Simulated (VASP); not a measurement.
# ZrSeBr2 (P-6m2) in VASP: reference runs

Aim: a first look at ZrSeBr2 with PBE, on the cell as given and on a disturbed one.

Everything below comes from runs of VASP 6.6.1. Logs are shortened: lines on timing, memory, paths and dates and some standing lists are left out, and cuts for length are marked.

## 1. The crystal as given

The structure is hexagonal, space group P-6m2 (No. 187). The conventional cell has a = 3.405 Å, b = 3.405 Å, c = 11.490 Å, α = 90.00°, β = 90.00°, γ = 120.00°. Zr (site symmetry -6m2) is surrounded by 6 Br at 2.72 Å. Se (site symmetry -6m2) has 6 Se at 3.40 Å and 2 Br at 3.86 Å as nearest neighbours. Br (site symmetry 3m) is surrounded by 3 Zr at 2.72 Å.

The cell was built by a generator and needn't be a form met in nature.

## 2. Single point, PBE

INCAR reads:

```
SYSTEM = ZrSeBr2
PREC     = Accurate       ! precision mode
ENCUT    = 520            ! plane-wave cutoff, eV
EDIFF    = 1E-7           ! SCF threshold, eV
ISMEAR   = -1             ! smearing method
SIGMA    = 0.05           ! smearing width, eV
LREAL    = .False.        ! projectors in reciprocal space
LASPH    = .True.         ! aspherical terms in the spheres
NELM     = 100            ! most SCF steps
ALGO     = Normal         ! electronic algorithm
ISIF     = 2              ! what is computed and relaxed
LWAVE    = .False.        ! write WAVECAR
LCHARG   = .True.         ! write CHGCAR
GGA      = PE             ! functional
LELF     = .True.         ! ELF
LVHAR    = .True.       
NBANDS   = 24             ! bands
```

KPOINTS reads:

```
regular mesh
0
Gamma
  9 9 3
  0 0 0
```

POSCAR reads:

```
ZrSeBr2
1.0
    3.4049200000      0.0000000000      0.0000000000
   -1.7024600000      2.9487400000      0.0000000000
    0.0000000000      0.0000000000     11.4903700000
Zr Se Br
1 1 2
Direct
    0.0000000000      0.0000000000      0.5000000000
    0.6666700000      0.3333300000      0.0000000000
    0.6666700000      0.3333300000      0.6640400000
    0.6666700000      0.3333300000      0.3359600000
```

Potentials or basis: VASP PAW PBE potentials, release 64 (Zr_sv, Se, Br).

Launch:

```sh
$ cat potpaw_PBE.64/Zr_sv/POTCAR potpaw_PBE.64/Se/POTCAR potpaw_PBE.64/Br/POTCAR > POTCAR
$ mpirun -np 1 vasp_std > vasp.out
```

OUTCAR:

```text
SYSTEM = ZrSeBr2
   PREC = Accurate
   ENCUT = 520
   EDIFF = 1E-7
   ISMEAR = -1
   LREAL = .False.
   LASPH = .True.
   NELM = 100
   ISIF = 2
   GGA = PE

 ion  position               nearest neighbor table
   1  0.000  0.000  0.500-   3 2.72   4 2.72   3 2.72   4 2.72   3 2.72   4 2.72
   2  0.667  0.333  0.000-
   3  0.667  0.333  0.664-   1 2.72   1 2.72   1 2.72
   4  0.667  0.333  0.336-   1 2.72   1 2.72   1 2.72

  LATTYP: Found a hexagonal cell.
 ALAT       =     3.4049200000
 C/A-ratio  =     3.3746372896

  Lattice vectors:

 A1 = (   3.4049200000,   0.0000000000,   0.0000000000)
 A2 = (  -1.7024600000,   2.9487400000,   0.0000000000)
 A3 = (   0.0000000000,   0.0000000000,  11.4903700000)

Analysis of symmetry for initial positions (statically):
=====================================================================
 Subroutine PRICEL returns:
 Original cell was already a primitive cell.

 Routine SETGRP: Setting up the symmetry group for a
 hexagonal supercell.

 Subroutine GETGRP returns: Found  4 space group operations
 (whereof  4 operations were pure point group operations)
 out of a pool of 24 trial point group operations.

The static configuration has the point symmetry C_2v.

Analysis of symmetry for dynamics (positions and initial velocities):
=====================================================================
 Subroutine PRICEL returns:
 Original cell was already a primitive cell.

 Routine SETGRP: Setting up the symmetry group for a
 hexagonal supercell.

 Subroutine GETGRP returns: Found  4 space group operations
 (whereof  4 operations were pure point group operations)
 out of a pool of 24 trial point group operations.

The dynamic configuration has the point symmetry C_2v.

 Subroutine INISYM returns: Found  4 space group operations
 (whereof  4 operations are pure point group operations),
 and found     1 'primitive' translations

----------------------------------------------------------------------------------------

                                     Primitive cell

  volume of cell :     115.3659

  direct lattice vectors                    reciprocal lattice vectors
     3.404920000  0.000000000  0.000000000     0.293692657  0.169563949  0.000000000
    -1.702460000  2.948740000  0.000000000     0.000000000  0.339127899  0.000000000
     0.000000000  0.000000000 11.490370000     0.000000000  0.000000000  0.087029399

  length of vectors
     3.404920000  3.404913749 11.490370000     0.339127276  0.339127899  0.087029399

  position of ions in fractional coordinates (direct lattice)
     0.000000000  0.000000000  0.500000000
     0.666670000  0.333330000  0.000000000
     0.666670000  0.333330000  0.664040000
     0.666670000  0.333330000  0.335960000

  ion indices of the primitive-cell ions
   primitive index   ion index
                 1           1
                 2           2
                 3           3
                 4           4

----------------------------------------------------------------------------------------

 KPOINTS: regular mesh

Automatic generation of k-mesh.
 Grid dimensions read from file:
 generate k-points for:    9    9    3

 Generating k-lattice:

  Cartesian coordinates                     Fractional coordinates (reciprocal lattice)
     0.032632517  0.018840439  0.000000000     0.111111111 -0.000000000  0.000000000
     0.000000000  0.037680878  0.000000000     0.000000000  0.111111111  0.000000000
     0.000000000  0.000000000  0.029009800     0.000000000  0.000000000  0.333333333

  Length of vectors
     0.037680808  0.037680878  0.029009800

  Shift w.r.t. Gamma in fractional coordinates (k-lattice)
     0.000000000  0.000000000  0.000000000

 Subroutine IBZKPT returns following result:
 ===========================================

 Found     50 irreducible k-points:

 Following reciprocal coordinates:
            Coordinates               Weight
  0.000000  0.000000  0.000000      1.000000
  0.111111  0.000000  0.000000      4.000000
 -0.111111  0.111111  0.000000      2.000000
  0.222222  0.000000  0.000000      4.000000
 -0.222222  0.222222  0.000000      2.000000
  0.333333  0.000000  0.000000      4.000000
[... 16 lines left out ...]
 -0.222222 -0.444444  0.000000      4.000000
  0.444444  0.333333  0.000000      4.000000
 [... further k-points ...]
   k-points           NKPTS =     50   k-points in BZ     NKDIM =     50   number of bands    NBANDS=     24
   number of dos      NEDOS =    301   number of ions     NIONS =      4
   total plane-waves  NPLWV =  70560
   dimension x,y,z NGX =    28 NGY =   28 NGZ =   90
   dimension x,y,z NGXF=    56 NGYF=   56 NGZF=  180
   ions per type =               1   1   2
   NGX,Y,Z   is equivalent  to a cutoff of  13.67, 13.67, 13.02 a.u.
   NGXF,Y,Z  is equivalent  to a cutoff of  27.34, 27.34, 26.04 a.u.
 SYSTEM =  ZrSeBr2
   PREC   = accura    normal or accurate (medium, high low for compatibility)
   ISTART =      0    job   : 0-new  1-cont  2-samecut
   ICHARG =      2    charge: 1-file 2-atom 10-const
   ISPIN  =      1    spin polarized calculation?
   LNONCOLLINEAR =      F non collinear calculations
   LSORBIT =      F    spin-orbit coupling
   LASPH  =      T    aspherical Exc in radial PAW
   ENCUT  =  520.0 eV  38.22 Ry    6.18 a.u.   6.33  6.33 21.36*2*pi/ulx,y,z
   NELM   =    100;   NELMIN=  2; NELMDL= -5     # of ELM steps
   EDIFF  = 0.1E-06   stopping-criterion for ELM
   LREAL  =      F    real-space projection
   EDIFFG = 0.1E-05   stopping-criterion for IOM
   NSW    =      0    number of steps for IOM
   IBRION =     -1    ionic relax: 0-MD 1-quasi-New 2-CG
   NFREE  =      0    steps in history (QN), initial steepest desc. (CG)
   ISIF   =      2    stress and relaxation
   ISYM   =      2    0-nonsym 1-usesym 2-fastsym
   POTIM  = 0.5000    time-step for ionic-motion
   TEBEG  =    0.0;   TEEND  =   0.0 temperature during run
   PSTRESS=    0.0 pullay stress
   NELECT =      32.0000    total number of electrons
   NUPDOWN=      -1.0000    fix difference up-down
   EMIN   =  10.00;   EMAX   =-10.00  energy-range for DOS
   EFERMI =   0.00;   METHOD = LEGACY
   ISMEAR =    -1;   SIGMA  =   0.05  broadening in eV -4-tet -1-fermi 0-gaus
   EFERMI_NEDOS =   21; number of points for ismear=-14 and -15
   IALGO  =     38    algorithm
   IMIX   =      4    mixing-type and parameters
     AMIX     =   0.40;   BMIX     =  1.00
     AMIX_MAG =   1.60;   BMIX_MAG =  1.00
  volume/ion in A,a.u.               =      28.84       194.63
  Fermi-wavevector in a.u.,A,eV,Ry     =   1.067658  2.017582 15.509208  1.139895
  Thomas-Fermi vector in A             =   2.203282
   LORBIT       =      0    0 simple, 1 ext, 2 COOP (PROOUT), +10 PAW based schemes
   GGA     = PE    functional components
   LHFCALC =     F    Hartree Fock is set to
   AEXX    =    0.0000 exact exchange contribution
   IVDW    =     0    specifies the selected vdW correction
   LEPSILON=     F    determine dielectric tensor
   LRPA    =     F    only Hartree local field effects (RPA)
 non-spin polarized calculation
  energy-cutoff  :      520.00
  volume of cell :      115.37
 maximum number of plane-waves:      3127
 NGX is ok and might be reduce to    28
   NGX = 13   NGY = 13   NGZ = 43

 number of electron      32.0000001 magnetization

 Free energy of the ion-electron system (eV)
  ---------------------------------------------------
  ext. energy  EPLUGINS =         0.00000000
  ---------------------------------------------------
  free energy    TOTEN  =       -17.89166174 eV

  energy without entropy =      -17.86263338  energy(sigma->0) =      -17.87714756

 E-fermi :   3.2100     XC(G=0):  -8.7814

 val. band max:        3.1910354629   @ k =  -0.2222  -0.4444   0.0000
 cond. band min:       3.2435516523   @ k =   0.3333   0.3333   0.3333
 fundamental gap:      0.0525161894
 Fermi energy:         3.2099820181

 k-point     1 :       0.0000    0.0000    0.0000
  band No.  band energies     occupation
      1     -46.0238      2.00000
      2     -24.2584      2.00000
      3     -23.8425      2.00000
      4     -23.8425      2.00000
      5     -13.7516      2.00000
      6     -13.2626      2.00000
[... 16 lines left out ...]
     23       9.0820      0.00000
     24       9.2496      0.00000

 k-point     2 :       0.1111    0.0000    0.0000
  band No.  band energies     occupation
      1     -46.0183      2.00000
      2     -24.2433      2.00000
      3     -23.9014      2.00000
      4     -23.8551      2.00000
      5     -13.6418      2.00000
      6     -13.2109      2.00000
[... 16 lines left out ...]
     23       9.6484      0.00000
     24       9.9178      0.00000

 k-point     3 :      -0.1111    0.1111    0.0000
  band No.  band energies     occupation
      1     -46.0183      2.00000
      2     -24.2433      2.00000
      3     -23.9015      2.00000
      4     -23.8551      2.00000
      5     -13.6418      2.00000
      6     -13.2109      2.00000
[... 16 lines left out ...]
     23       9.6484      0.00000
     24       9.9179      0.00000

 k-point     4 :       0.2222    0.0000    0.0000
  band No.  band energies     occupation
      1     -46.0043      2.00000
      2     -24.2050      2.00000
      3     -24.0474      2.00000
      4     -23.8869      2.00000
      5     -13.3520      2.00000
      6     -13.0735      2.00000
[... 16 lines left out ...]
     23      10.2824      0.00000
     24      10.6566      0.00000

 k-point     5 :      -0.2222    0.2222    0.0000
  band No.  band energies     occupation
      1     -46.0043      2.00000
      2     -24.2050      2.00000
      3     -24.0474      2.00000
      4     -23.8868      2.00000
      5     -13.3520      2.00000
      6     -13.0735      2.00000
[... 451 lines left out ...]
 k-point    22 :       0.3333    0.2222    0.0000
  band No.  band energies     occupation
      1     -45.9732      2.00000
      2     -24.2529      2.00000
      3     -24.1196      2.00000
      4     -24.0638      2.00000
      5     -12.7250      2.00000
      6     -12.6351      2.00000
[... 16 lines left out ...]
     23      10.0291      0.00000
     24      10.0449      0.00000

 k-point    23 :      -0.2222   -0.4444    0.0000
  band No.  band energies     occupation
      1     -45.9732      2.00000
      2     -24.2529      2.00000
      3     -24.1196      2.00000
      4     -24.0638      2.00000
      5     -12.7250      2.00000
      6     -12.6351      2.00000
[... 16 lines left out ...]
     23      10.0291      0.00000
     24      10.0450      0.00000

 k-point    24 :       0.4444    0.3333    0.0000
  band No.  band energies     occupation
      1     -45.9732      2.00000
      2     -24.2529      2.00000
      3     -24.1196      2.00000
      4     -24.0638      2.00000
      5     -12.7250      2.00000
      6     -12.6351      2.00000
[... 16 lines left out ...]
     23      10.0291      0.00000
     24      10.0449      0.00000

 [... further k-points ...]
[... 5 lines left out ...]
  --------------------------------------------------------------------------------------
  -------------------------------------------------------------------------------------
  Total        0.1128050      0.1127448      0.0005021     -0.0000516      0.0000000      0.0000000
  in kB        1.5666123      1.5657765      0.0069731     -0.0007172      0.0000000      0.0000000
  external PRESSURE =       1.0464540 kB  Pullay stress =       0.0000000 kB

 VOLUME and BASIS-vectors are now :
 -----------------------------------------------------------------------------
  energy-cutoff  :      520.00
  volume of cell :      115.37
      direct lattice vectors                 reciprocal lattice vectors
     3.404920000  0.000000000  0.000000000     0.293692657  0.169563949  0.000000000
    -1.702460000  2.948740000  0.000000000     0.000000000  0.339127899  0.000000000
     0.000000000  0.000000000 11.490370000     0.000000000  0.000000000  0.087029399

 POSITION                                       TOTAL-FORCE (eV/Angst)
 -----------------------------------------------------------------------------------
      0.00000      0.00000      5.74519         0.000145     -0.000084      0.000000
      1.70248      0.98290      0.00000         0.000000     -0.000000      0.000000
      1.70248      0.98290      7.63007        -0.000073      0.000042      0.008011
      1.70248      0.98290      3.86030        -0.000073      0.000042     -0.008011
 -----------------------------------------------------------------------------------
    total drift:                                0.000016      0.000028      0.000000

  FREE ENERGIE OF THE ION-ELECTRON SYSTEM (eV)
  ---------------------------------------------------
  free  energy   TOTEN  =       -17.8916617415 eV

  energy  without entropy=      -17.8626333825  energy(sigma->0) =      -17.87714756
```

Run time: 2.7 min. Hardware: 1 thread of Intel Xeon Platinum 8375C at 2.90GHz (Ice Lake), shared host; peak memory 0.34 GiB.

Results:

```
Free energy            : -17.8917 eV
Pressure               : 0.1 GPa
Largest force          : 0.008 eV/Å
Band gap on the k mesh : none (metal or under the smearing width)
```

Forces in eV/Å, atoms in the order of the input:
```
Zr   0.000  0.000  0.000
Se   0.000  0.000  0.000
Br   0.000  0.000  0.008
Br   0.000  0.000 -0.008
```

Stress tensor (GPa, compression positive):
```
0.16 0.00 0.00
0.00 0.16 0.00
0.00 0.00 0.00
```

Levels at points of the mesh, in eV from the Fermi level:
```
           k point  band 14  band 15  band 16  band 17  band 18  band 19
(0.00, 0.00, 0.00)    -1.46    -0.56     1.57     1.57     1.83     1.83
```

Caveat: this functional lacks dispersion, which binds the layers, so the pressure and a relaxed spacing across them are unreliable.

## 3. Single point, PBE (atoms moved at random, drawn with an rms of 0.05 Å)

INCAR reads:

```
  ALGO = Normal
  EDIFF = 1E-7
  ENCUT = 520
  GGA = PE
  ISIF = 2
  ISMEAR = -1
  LASPH = True
  LCHARG = False
  LREAL = False
  LWAVE = False
  NBANDS = 24
  NELM = 80
  PREC = Accurate
  SIGMA = 0.05
```

KPOINTS reads:

```
k-points
0
Gamma
  9 9 3
```

POSCAR reads:

```
ZrSeBr2
1.0
    3.4049200000      0.0000000000      0.0000000000
   -1.7024600000      2.9487400000      0.0000000000
    0.0000000000      0.0000000000     11.4903700000
Zr Se Br
1 1 2
Direct
    0.0003110000     -0.0003380000      0.4994530000
    0.6693370000      0.3461760000     -0.0030780000
    0.6742160000      0.3368750000      0.6642100000
    0.6644540000      0.3405300000      0.3352510000
```

Potentials or basis: VASP PAW PBE potentials, release 64 (Zr_sv, Se, Br).

Launch:

```sh
$ cat potpaw_PBE.64/Zr_sv/POTCAR potpaw_PBE.64/Se/POTCAR potpaw_PBE.64/Br/POTCAR > POTCAR
$ mpirun -np 1 vasp_std > vasp.out
```

Run time: 6.3 min. Hardware: 1 thread of Intel Xeon Platinum 8375C at 2.90GHz (Ice Lake), shared host; peak memory 0.51 GiB.

The run converged. Its results:

```
Free energy            : -17.8882 eV
Pressure               : 0.0 GPa
Largest force          : 0.159 eV/Å
Band gap on the k mesh : none (metal or under the smearing width)
```

Forces on the atoms (eV/Å):
```
Zr  -0.014  0.146  0.060
Se  -0.001  0.001  0.011
Br  -0.077 -0.049 -0.068
Br   0.092 -0.098 -0.003
```

Stress tensor (GPa, compression positive):
```
-0.01  0.01 -0.45
 0.01  0.17  0.13
-0.45  0.13 -0.20
```

Levels at points of the mesh, in eV from the Fermi level:
| k point | band 12 | band 13 | band 14 | band 15 | band 16 | band 17 | band 18 | band 19 | band 20 | band 21 |
| --- | --- | --- | --- | --- | --- | --- | --- | --- | --- | --- |
| (0.00, 0.00, 0.00) | -2.52 | -2.46 | -1.46 | -0.58 | 1.54 | 1.58 | 1.83 | 1.83 | 2.42 | 2.49 |
